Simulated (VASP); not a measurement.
```
CELL_PARAMETERS angstrom
      9.31125     0.00000     0.00000
      0.00000     9.31125     0.00000
      0.00000     0.00000     8.90603
ATOMIC_POSITIONS crystal
  Ti 0.00000 0.00000 0.00000
  Ti 0.25000 0.25000 0.16667
  Ti 0.00000 0.00000 0.33333
  Ti 0.25000 0.25000 0.50000
  Ti 0.00000 0.00000 0.66667
  Ti 0.25000 0.25000 0.83333
  Ti 0.00000 0.50000 0.00000
  Ti 0.25000 0.75000 0.16667
  Ti 0.00000 0.50000 0.33333
  Ti 0.25000 0.75000 0.50000
  Ti 0.00000 0.50000 0.66667
  Ti 0.25000 0.75000 0.83333
  Ti 0.50000 0.00000 0.00000
  Ti 0.75000 0.25000 0.16667
  Ti 0.50000 0.00000 0.33333
  Ti 0.75000 0.25000 0.50000
  Ti 0.50000 0.00000 0.66667
  Ti 0.75000 0.25000 0.83333
  Ti 0.50413 0.49611 0.99836
  Ti 0.75000 0.75000 0.16667
  Ti 0.75000 0.75000 0.50000
  Ti 0.49542 0.50343 0.66735
  Ti 0.75000 0.75000 0.83333
  O  0.15250 0.15250 0.00000
  O  0.40250 0.09750 0.16667
  O  0.09750 0.40250 0.16667
  O  0.34750 0.34750 0.00000
  O  0.15250 0.15250 0.33333
  O  0.40250 0.09750 0.50000
  O  0.09750 0.40250 0.50000
  O  0.35102 0.34503 0.32961
  O  0.15250 0.15250 0.66667
  O  0.40250 0.09750 0.83333
  O  0.09750 0.40250 0.83333
  O  0.34750 0.34750 0.66667
  O  0.15250 0.65250 0.00000
  O  0.39986 0.60139 0.16874
  O  0.09750 0.90250 0.16667
  O  0.34750 0.84750 0.00000
  O  0.15250 0.65250 0.33333
  O  0.40739 0.60062 0.49979
  O  0.09750 0.90250 0.50000
  O  0.34750 0.84750 0.33333
  O  0.15250 0.65250 0.66667
  O  0.40250 0.59750 0.83333
  O  0.09750 0.90250 0.83333
  O  0.34750 0.84750 0.66667
  O  0.65250 0.15250 0.00000
  O  0.90250 0.09750 0.16667
  O  0.60214 0.40198 0.16545
  O  0.84750 0.34750 0.00000
  O  0.65250 0.15250 0.33333
  O  0.90250 0.09750 0.50000
  O  0.59748 0.40037 0.50246
  O  0.84750 0.34750 0.33333
  O  0.65250 0.15250 0.66667
  O  0.90250 0.09750 0.83333
  O  0.59750 0.40250 0.83333
  O  0.84750 0.34750 0.66667
  O  0.65250 0.65250 0.00000
  O  0.90250 0.59750 0.16667
  O  0.59750 0.90250 0.16667
  O  0.84750 0.84750 0.00000
  O  0.65317 0.64973 0.33156
  O  0.90250 0.59750 0.50000
  O  0.59750 0.90250 0.50000
  O  0.84750 0.84750 0.33333
  O  0.65250 0.65250 0.66667
  O  0.90250 0.59750 0.83333
  O  0.59750 0.90250 0.83333
  O  0.84750 0.84750 0.66667
  Al 0.49958 0.50221 0.33851
```

Calculation: PBE GGA, VASP's PBE PAW potentials (set 64) (plane waves; VASP 6.6.1). Numerical set-up: PREC = Normal, LREAL = Auto, ISYM = 0, EDIFF = 1E-5, 400 eV cut-off, 1×1×1 Γ-centred mesh, Gaussian smearing of 0.050 eV, potentials Ti O Al. Starting moments (MAGMOM): 72*0.0139. The cell's moment is fixed (NUPDOWN = 1).

The supercell is sampled at Γ alone, which is coarse: total energies, pressure and levels can be off, energies of defects by several tenths of an eV.

**Question.** The ions are relaxed. Which structure does the run end with?

**Answer.** 
```
CELL_PARAMETERS angstrom
      9.31125     0.00000     0.00000
      0.00000     9.31125     0.00000
      0.00000     0.00000     8.90603
ATOMIC_POSITIONS crystal
  Ti 0.00130 0.99815 0.00920
  Ti 0.25370 0.25413 0.16964
  Ti 0.99985 0.99946 0.33347
  Ti 0.25310 0.25386 0.49869
  Ti 0.99810 0.00117 0.65782
  Ti 0.24549 0.24619 0.83415
  Ti 0.99966 0.49983 0.00046
  Ti 0.26173 0.73820 0.16641
  Ti 0.99967 0.49993 0.33367
  Ti 0.25727 0.74224 0.49919
  Ti 0.99919 0.49981 0.66700
  Ti 0.24135 0.75820 0.83326
  Ti 0.49950 0.99970 0.00042
  Ti 0.74249 0.25724 0.16785
  Ti 0.49963 0.99987 0.33363
  Ti 0.73827 0.26154 0.50047
  Ti 0.49938 0.99998 0.66696
  Ti 0.75819 0.24123 0.83374
  Ti 0.50400 0.49527 0.99597
  Ti 0.74600 0.74642 0.16938
  Ti 0.74583 0.74666 0.49900
  Ti 0.49529 0.50356 0.67056
  Ti 0.75302 0.75368 0.83416
  O  0.15293 0.15222 0.00030
  O  0.40304 0.09813 0.16648
  O  0.09850 0.40260 0.16642
  O  0.34869 0.34806 0.99945
  O  0.15418 0.15380 0.33311
  O  0.40301 0.09809 0.49988
  O  0.09838 0.40261 0.49996
  O  0.35072 0.35054 0.33333
  O  0.15264 0.15268 0.66605
  O  0.40215 0.09740 0.83319
  O  0.09778 0.40182 0.83316
  O  0.34853 0.34831 0.66679
  O  0.15315 0.65149 0.00006
  O  0.40455 0.59586 0.17193
  O  0.09800 0.90245 0.16709
  O  0.34904 0.84747 0.00009
  O  0.15227 0.65215 0.33322
  O  0.40371 0.59661 0.49479
  O  0.09825 0.90214 0.50028
  O  0.34849 0.84821 0.33330
  O  0.15301 0.65158 0.66657
  O  0.40314 0.59736 0.83474
  O  0.09824 0.90234 0.83316
  O  0.34901 0.84747 0.66651
  O  0.65182 0.15283 0.99988
  O  0.90236 0.09805 0.16636
  O  0.59676 0.40354 0.17182
  O  0.84763 0.34881 0.99988
  O  0.65243 0.15202 0.33317
  O  0.90274 0.09773 0.49944
  O  0.59607 0.40435 0.49437
  O  0.84848 0.34822 0.33308
  O  0.65174 0.15297 0.66633
  O  0.90255 0.09804 0.83325
  O  0.59762 0.40283 0.83174
  O  0.84759 0.34885 0.66635
  O  0.65249 0.65171 0.99948
  O  0.90233 0.59749 0.16650
  O  0.59792 0.90195 0.16642
  O  0.84814 0.84748 0.00014
  O  0.64974 0.64963 0.33326
  O  0.90231 0.59749 0.49984
  O  0.59790 0.90206 0.49992
  O  0.84664 0.84629 0.33310
  O  0.65210 0.65199 0.66677
  O  0.90301 0.59830 0.83317
  O  0.59863 0.90266 0.83317
  O  0.84770 0.84780 0.66611
  Al 0.50009 0.50006 0.33333
``` The cell ends with 1.00 μB, on the first 30 sites -0.01 -0.01 -0.01 -0.01 -0.01 -0.01 -0.01 -0.01 -0.01 -0.01 -0.01 -0.01 -0.01 -0.01 -0.01 -0.01 -0.01 -0.01 -0.01 -0.01 -0.01 -0.01 -0.01 0.02 0.02 0.02 0.02 0.02 0.02 0.02 μB.

**Question.** How much energy does the relaxation gain?

**Answer.** The energy (σ→0) changes by -6.0 meV/atom, in 20 ionic steps.

The cell is a supercell with a defect, built from TiO2 (rutile): Al_Ti.
